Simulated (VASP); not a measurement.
Method: optB86b-vdW, VASP's PBE PAW potentials (set 64) (plane waves; VASP).

A VASP calculation is set up with these files.

File KPOINTS:
```
Automatic mesh
0
Gamma
10 10 10
0 0 0
```

POSCAR:
```
HgSe
1
    0.0000000000     3.0418558399     3.0418558399
    3.0418558399     0.0000000000     3.0418558399
    3.0418558399     3.0418558399     0.0000000000
Hg Se
1 1
Direct
  0.0000000000   0.0000000000   0.0000000000
  0.2500000000   0.2500000000   0.2500000000
```

**INCAR**
```
# general
SYSTEM    =  HgSe
PREC      =  Accurate
ENCUT     =  520
LREAL     =  .FALSE.
LASPH     =  .TRUE.

# electronic loop
EDIFF     =  1E-7
NELM      =  100
ALGO      =  Normal
LMAXMIX   =  6

# smearing
ISMEAR    =  1
SIGMA     =  0.1

# functional
GGA       =  MK
LUSE_VDW  =  .TRUE.
AGGAC     =  0.0
PARAM1    =  0.1234
PARAM2    =  1.0

# ions
ISIF      =  2

# output
LWAVE     =  .FALSE.
LCHARG    =  .FALSE.
```

POTCAR, in this order: Hg Se (PBE.64 set). Program: vasp_std.

What will the output report for the number of irreducible k-points (NKPTS), largest plane-wave count, number of space-group operations, FFT grid (NGX, NGY, NGZ)?

The number of irreducible k-points (NKPTS) is 47, the largest plane-wave count comes out as 1528 and the number of space-group operations is 24. The FFT grid (NGX, NGY, NGZ) is 32 × 32 × 32.

The compound is HgSe in the zinc blende structure. This cell is one point of a volume scan, at 0.94 of the reference volume.
